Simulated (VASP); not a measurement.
# KLuO2 (R-3m) in VASP: single point with r2SCAN

Aim: the single point of KLuO2 with r2SCAN.

Program: VASP 6.6.1. These are calculated values, not measurements. Logs are shortened: lines on timing, memory, paths and dates and some standing lists are left out, and cuts for length are marked.

**1. The cell of the first run**

The structure is trigonal, space group R-3m (No. 166). Conventional cell: a = 3.329 Å, b = 3.329 Å, c = 18.750 Å, α = 90.00°, β = 90.00°, γ = 120.00°. K (site symmetry -3m) has 6 O at 2.82 Å and 6 K at 3.33 Å and 6 Lu at 3.67 Å within 3.7 Å. Within 2.9 Å of Lu (site symmetry -3m) lie 6 O at 2.19 Å. Within 2.9 Å of O (site symmetry 3m) lie 3 Lu at 2.19 Å and 3 K at 2.82 Å and 3 O at 2.86 Å.

**2. Single point, r2SCAN, non-collinear spin, zero start, spin-orbit coupling**

POSCAR reads:

```
KLuO2
1.0
    3.3289060000      0.0000000000      0.0000000000
   -1.6644530000      2.8829210000      0.0000000000
    0.0000000000     -1.9219440000      6.2498550000
K Lu O
1 1 2
Direct
    0.0000000000      0.0000000000      0.0000000000
    0.5000000000      0.0000000000      0.5000000000
    0.2230000000      0.4460000000      0.6690000000
    0.7770000000      0.5540000000      0.3310000000
```

INCAR.step1 reads:

```
  PREC = Accurate
  ENCUT = 520
  ISMEAR = 1
  SIGMA = 0.0261
  LREAL = F
  LASPH = T
  NELM = 150
  MAGMOM = 0 0 0 0 0 0 0 0 0 0 0 0
  LSORBIT = T
  GGA_COMPAT = F
  NBANDS = 60
  GGA = PE
  ALGO = Normal
  EDIFF = 1E-4
  LWAVE = T
  LCHARG = F
```

INCAR.step2 reads:

```
  PREC = Accurate
  ENCUT = 520
  EDIFF = 1E-6
  ISMEAR = 1
  SIGMA = 0.0261
  LREAL = F
  LASPH = T
  NELM = 150
  ALGO = Normal
  ISIF = 2
  LWAVE = F
  LCHARG = T
  MAGMOM = 0 0 0 0 0 0 0 0 0 0 0 0
  LORBIT = 11
  LSORBIT = T
  GGA_COMPAT = F
  LORBMOM = T
  METAGGA = R2SCAN
  LMIXTAU = T
  LVHAR = T
  NBANDS = 60
  ISTART = 1
```

KPOINTS reads:

```
regular mesh
0
Gamma
  6 6 6
```

Potentials or basis: VASP PAW PBE potentials, release 64 (K_sv, Lu, O).

Run with:

```sh
> cat potpaw_PBE.64/K_sv/POTCAR potpaw_PBE.64/Lu/POTCAR potpaw_PBE.64/O/POTCAR > POTCAR
> cp INCAR.step1 INCAR
> mpirun -np 1 vasp_ncl > vasp.out
> cp INCAR.step2 INCAR
> mpirun -np 1 vasp_ncl > vasp.out
```

OUTCAR:

```text
PREC = Accurate
   ENCUT = 520
   EDIFF = 1E-6
   ISMEAR = 1
   LREAL = F
   LASPH = T
   NELM = 150
   ISIF = 2
   LORBIT = 11
   LSORBIT = T
   METAGGA = R2SCAN
   ISTART = 1

 ion  position               nearest neighbor table
   1  0.000  0.000  0.000-   4 2.82   4 2.82   3 2.82   3 2.82   3 2.82   4 2.82   2 3.67   2 3.67
                             2 3.67   2 3.67   2 3.67   2 3.67
   2  0.500  0.000  0.500-   3 2.19   3 2.19   4 2.19   4 2.19   3 2.19   4 2.19   1 3.67   1 3.67
                             1 3.67   1 3.67   1 3.67   1 3.67
   3  0.223  0.446  0.669-   2 2.19   2 2.19   2 2.19   1 2.82   1 2.82   1 2.82
   4  0.777  0.554  0.331-   2 2.19   2 2.19   2 2.19   1 2.82   1 2.82   1 2.82

  LATTYP: Found a trigonal (rhomboedric) cell.
 ALAT       =     6.5386968320
 COS(alpha) =     0.8704040374

  Lattice vectors:

 A1 = (   0.0000000000,  -1.9219440000,   6.2498550000)
 A2 = (   1.6644530000,   0.9609770000,   6.2498550000)
 A3 = (  -1.6644530000,   0.9609770000,   6.2498550000)

Analysis of symmetry for initial positions (statically):
=====================================================================
 Subroutine PRICEL returns:
 Original cell was already a primitive cell.

 Routine SETGRP: Setting up the symmetry group for a
 trigonal (rhombohedral) supercell.

 Subroutine GETGRP returns: Found 12 space group operations
 (whereof 12 operations were pure point group operations)
 out of a pool of 12 trial point group operations.

The static configuration has the point symmetry D_3d.

Analysis of symmetry for dynamics (positions and initial velocities):
=====================================================================
 Subroutine PRICEL returns:
 Original cell was already a primitive cell.

 Routine SETGRP: Setting up the symmetry group for a
 trigonal (rhombohedral) supercell.

 Subroutine GETGRP returns: Found 12 space group operations
 (whereof 12 operations were pure point group operations)
 out of a pool of 12 trial point group operations.

The dynamic configuration has the point symmetry D_3d.

Analysis of structural, dynamic, and magnetic symmetry:
=====================================================================
 Subroutine PRICEL returns:
 Original cell was already a primitive cell.

 Routine SETGRP: Setting up the symmetry group for a
 trigonal (rhombohedral) supercell.

 Subroutine GETGRP returns: Found 12 space group operations
 (whereof 12 operations were pure point group operations)
 out of a pool of 12 trial point group operations.

The overall configuration has the point symmetry D_3d.

 Subroutine INISYM returns: Found 12 space group operations
 (whereof 12 operations are pure point group operations),
 and found     1 'primitive' translations

----------------------------------------------------------------------------------------

                                     Primitive cell

  volume of cell :      59.9797

  direct lattice vectors                    reciprocal lattice vectors
     3.328906000  0.000000000  0.000000000     0.300398990  0.173435207  0.053334478
    -1.664453000  2.882921000  0.000000000     0.000000000  0.346870414  0.106668956
     0.000000000 -1.921944000  6.249855000     0.000000000  0.000000000  0.160003712

  length of vectors
     3.328906000  3.328909323  6.538696832     0.350947134  0.362901295  0.160003712

  position of ions in fractional coordinates (direct lattice)
     0.000000000  0.000000000  0.000000000
     0.500000000  0.000000000  0.500000000
     0.223000000  0.446000000  0.669000000
     0.777000000  0.554000000  0.331000000

  ion indices of the primitive-cell ions
   primitive index   ion index
                 1           1
[... 128 lines left out ...]

 E-fermi :   1.5313     XC(G=0): -11.2931

 val. band max:        1.5158405002   @ k =   0.0000   0.0000   0.0000
 cond. band min:       5.0373634521   @ k =   0.0000   0.0000   0.0000
 fundamental gap:      3.5215229519
 Fermi energy:         1.5312743551

 k-point     1 :       0.0000    0.0000    0.0000
  band No.  band energies     occupation
      1     -53.2350      1.00000
      2     -53.2350      1.00000
      3     -29.6808      1.00000
      4     -29.6808      1.00000
      5     -27.5600      1.00000
      6     -27.5600      1.00000
[... 1453 lines left out ...]
     57      10.7382      0.00000
     58      10.7382      0.00000

 [... further k-points ...]

 [bands above 58 left out]

------------------------ aborting loop because EDIFF is reached ----------------------------------------

  FORCE on cell =-STRESS in cart. coord.  units (eV):
  Direction    XX          YY          ZZ          XY          YZ          ZX
  --------------------------------------------------------------------------------------
  -------------------------------------------------------------------------------------
  Total        3.5061501      3.5061595      1.7784595      0.0000000      0.0000009      0.0000000
  in kB       93.6562737     93.6565230     47.5062048      0.0000000      0.0000253      0.0000000
  external PRESSURE =      78.2730005 kB  Pullay stress =       0.0000000 kB

 VOLUME and BASIS-vectors are now :
 -----------------------------------------------------------------------------
  energy-cutoff  :      520.00
  volume of cell :       59.98
      direct lattice vectors                 reciprocal lattice vectors
     3.328906000  0.000000000  0.000000000     0.300398990  0.173435207  0.053334478
    -1.664453000  2.882921000  0.000000000     0.000000000  0.346870414  0.106668956
     0.000000000 -1.921944000  6.249855000     0.000000000  0.000000000  0.160003712

 POSITION                                       TOTAL-FORCE (eV/Angst)
 -----------------------------------------------------------------------------------
      0.00000      0.00000      0.00000         0.000000      0.000000      0.000000
      1.66445     -0.96097      3.12493         0.000000      0.000000      0.000000
      0.00000      0.00000      4.18115         0.000000      0.000001      1.703333
      1.66445      0.96097      2.06870        -0.000000     -0.000001     -1.703333
 -----------------------------------------------------------------------------------
    total drift:                                0.000000     -0.000000      0.000000

  FREE ENERGIE OF THE ION-ELECTRON SYSTEM (eV)
  ---------------------------------------------------
  free  energy   TOTEN  =       -68.5795007222 eV

  energy  without entropy=      -68.5795323245  energy(sigma->0) =      -68.57951126

 orbital moment (x)

 # of ion     p       d       f       tot
 ------------------------------------------------
  1         0.000   0.000   0.000   0.000
  2         0.000  -0.000  -0.000  -0.000
  3         0.000   0.000   0.000   0.000
  4         0.000   0.000   0.000   0.000
 ------------------------------------------------
            0.000   0.000  -0.000  -0.000

 orbital moment (y)

 # of ion     p       d       f       tot
 ------------------------------------------------
  1        -0.000  -0.000   0.000  -0.000
  2        -0.000   0.000   0.000   0.000
  3         0.000   0.000   0.000   0.000
  4         0.000   0.000   0.000   0.000
 ------------------------------------------------
           -0.000  -0.000   0.000  -0.000

 orbital moment (z)

 # of ion     p       d       f       tot
 ------------------------------------------------
  1         0.000   0.000   0.000   0.000
  2         0.000   0.000   0.000   0.000
  3         0.000   0.000   0.000   0.000
  4         0.000   0.000   0.000   0.000
 ------------------------------------------------
            0.000   0.000   0.000   0.000

 Spin-Orbit-Coupling matrix elements

 Ion:    1  E_soc:     -0.0071475
 l=   1
     0.0000000    -0.0011916    -0.0011912
    -0.0011916     0.0000000    -0.0011916
    -0.0011912    -0.0011916     0.0000000
 l=   2
     0.0000000     0.0000000     0.0000000     0.0000000     0.0000000
     0.0000000     0.0000000     0.0000001     0.0000001     0.0000000
     0.0000000     0.0000001     0.0000000     0.0000001     0.0000000
     0.0000000     0.0000001     0.0000001     0.0000000     0.0000000
     0.0000000     0.0000000     0.0000000     0.0000000     0.0000000
 l=   3
     0.0000000     0.0000000     0.0000000     0.0000000     0.0000000     0.0000000     0.0000000
     0.0000000     0.0000000     0.0000000     0.0000000     0.0000000     0.0000000     0.0000000
     0.0000000     0.0000000     0.0000000     0.0000000     0.0000000     0.0000000     0.0000000
     0.0000000     0.0000000     0.0000000     0.0000000     0.0000000     0.0000000     0.0000000
[... 49 lines left out ...]
 l=   2
     0.0000000     0.0000000     0.0000000     0.0000000     0.0000000
     0.0000000     0.0000000     0.0000000     0.0000000     0.0000000
     0.0000000     0.0000000     0.0000000     0.0000000     0.0000000
     0.0000000     0.0000000     0.0000000     0.0000000     0.0000000
     0.0000000     0.0000000     0.0000000     0.0000000     0.0000000
 l=   3
     0.0000000     0.0000000     0.0000000     0.0000000     0.0000000     0.0000000     0.0000000
     0.0000000     0.0000000     0.0000000     0.0000000     0.0000000     0.0000000     0.0000000
     0.0000000     0.0000000     0.0000000     0.0000000     0.0000000     0.0000000     0.0000000
     0.0000000     0.0000000     0.0000000     0.0000000     0.0000000     0.0000000     0.0000000
     0.0000000     0.0000000     0.0000000     0.0000000     0.0000000     0.0000000     0.0000000
     0.0000000     0.0000000     0.0000000     0.0000000     0.0000000     0.0000000     0.0000000
     0.0000000     0.0000000     0.0000000     0.0000000     0.0000000     0.0000000     0.0000000

 total charge

# of ion       s       p       d       f       tot
--------------------------------------------------
    1        1.965   5.687   0.045   0.000   7.697
    2        2.213   6.178   0.957  14.213  23.560
    3        1.559   3.521   0.000   0.000   5.080
    4        1.559   3.521   0.000   0.000   5.080
--------------------------------------------------
tot          7.296  18.906   1.002  14.213  41.418

 magnetization (x)

# of ion       s       p       d       f       tot
--------------------------------------------------
    1       -0.000  -0.000   0.000   0.000  -0.000
    2       -0.000   0.000   0.000   0.000  -0.000
    3        0.000   0.000   0.000   0.000   0.000
    4        0.000   0.000   0.000   0.000   0.000
--------------------------------------------------
tot         -0.000  -0.000   0.000   0.000  -0.000

 magnetization (y)

# of ion       s       p       d       f       tot
--------------------------------------------------
    1        0.000   0.000   0.000   0.000   0.000
    2        0.000   0.000   0.000   0.000   0.000
    3        0.000   0.000   0.000   0.000   0.000
    4        0.000   0.000   0.000   0.000   0.000
--------------------------------------------------
tot          0.000   0.000   0.000   0.000   0.000

 magnetization (z)

# of ion       s       p       d       f       tot
--------------------------------------------------
    1        0.000   0.000   0.000   0.000   0.000
    2        0.000   0.000   0.000   0.000   0.000
    3        0.000   0.000   0.000   0.000   0.000
    4        0.000   0.000   0.000   0.000   0.000
--------------------------------------------------
tot          0.000   0.000   0.000   0.000   0.000
```

It took 51 min on 1 thread of Intel Xeon 8259CL, shared host; peak memory 0.53 GiB.

What came out:

```yaml
Free_energy: -68.5795 eV
Pressure: 7.8 GPa
Largest_force: 1.703 eV/Å
Net_moment: 0.00 μB per cell
Valence_electrons_inside_the_program's_atomic_spheres: K 7.70; Lu 23.56; O 5.08
```

Forces in eV/Å, atoms in the order of the input:
```
K    0.000  0.000  0.000
Lu   0.000  0.000  0.000
O    0.000  0.000  1.703
O    0.000  0.000 -1.703
```

Moments on the atoms (μB; x, y, z):
```
K   0.00 0.00 0.00
Lu  0.00 0.00 0.00
O   0.00 0.00 0.00
O   0.00 0.00 0.00
```

Caveat: the k points lie up to 0.37 Å⁻¹ apart; the PAW data sets were made with another functional, which shifts forces and pressure a little.
